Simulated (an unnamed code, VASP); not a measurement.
**Y2SiF2: VASP beside the unnamed code**

File INCAR:

```
PREC = Accurate
ENCUT = 600
EDIFF = 1E-6
ISMEAR = 0
SIGMA = 0.1
LREAL = False
LASPH = True
NELM = 60
ALGO = Normal
ISIF = 3
LWAVE = False
LCHARG = False
GGA = PE
IBRION = 2
NSW = 90
EDIFFG = -0.04
```

File KPOINTS:

```
Automatic mesh
0
Gamma
  4 4 4
```

Contents of POSCAR:

```
Y2SiF2
1.0
    3.8096786900      0.0000000000      0.0000000000
    0.0000000000      3.8096786900      0.0000000000
    0.0000000000      0.0000000000      6.2642987800
Y Si F
2 1 2
Direct
    0.5000000000      0.0000000000      0.1254274600
    0.0000000000      0.5000000000      0.1254274600
    0.5000000000      0.5000000000      0.5388014900
    0.0000000000      0.0000000000      0.4127107100
    0.5000000000      0.5000000000      0.2739013300
```

Input for the unnamed code:

```yaml
crystal:
  lattice:
    - [3.80967869, 0.0, 0.0]
    - [0.0, 3.80967869, 0.0]
    - [0.0, 0.0, 6.26429878]
  atoms:
    - { symbol: "Y", position: [0.5, 0.0, 0.12542746] }
    - { symbol: "Y", position: [0.0, 0.5, 0.12542746] }
    - { symbol: Si, position: [0.5, 0.5, 0.53880149] }
    - { symbol: F, position: [0.0, 0.0, 0.41271071] }
    - { symbol: F, position: [0.5, 0.5, 0.27390133] }
basis:
  ecutwfc: 420
kpoints:
  mp_grid: { grid: [4, 4, 4] }
hamiltonian:
  xc: pbe
scf:
  occupations: { method: gaussian, width: 0.1 }
  lower_state_search: "off"
output:
  forces: true
  stress: true
  eigenvalues: true
relax:
  adjacent_minimum: "off"
  f_tol: 0.04
  max_steps: 70
  cell: { stress_tol: 0.4 }
```

Alike in both runs: task relaxation of cell and atoms; functional PBE; k mesh 4 × 4 × 4; occupations gaussian, width 0.1 eV; no spin polarisation.

```csv
,VASP,unnamed code
version,VASP 6.6.1,unnamed code
potentials or method,"VASP PAW PBE potentials, release 64 (Y_sv, Si, F)","scalar-relativistic, plane waves, PAW"
plane-wave cutoff (eV),600,420
valence electrons in the cell,40,40
```

The unnamed code gave:

* gap on the k mesh at the Fermi level, each at its own relaxed structure (eV): none
* relaxed volume (Å³/atom): 21.59
* relaxed cell length with the largest relative difference (Å): 4.783
* energy change over the relaxation (meV/atom): -1997

Task: Which values does VASP return?

Result: gap on the k mesh at the Fermi level, each at its own relaxed structure (eV): none; relaxed volume (Å³/atom): 21.21; relaxed cell length with the largest relative difference (Å): 4.723; energy change over the relaxation (meV/atom): -1971.

A gap of «none» marks a metal or a gap that the smearing closes.

Caveats: the k mesh is coarse (spacing up to 0.41 Å⁻¹), so the values aren't converged; the volume moved by over 15 % (VASP).

Cost of the runs:

- unnamed code: 185 s of wall time on 1 thread of an Arm Neoverse N1, started by `dft run input.yaml --threads 1 --pin off --max-ram 2560MiB --backend cpu --events-out ev --progress --plain --runs-dir out`.

Each run was timed once on a host shared with other jobs, which can slow it. The unnamed code's time covers its whole relaxation, of 22 steps. The unnamed code was a development build.
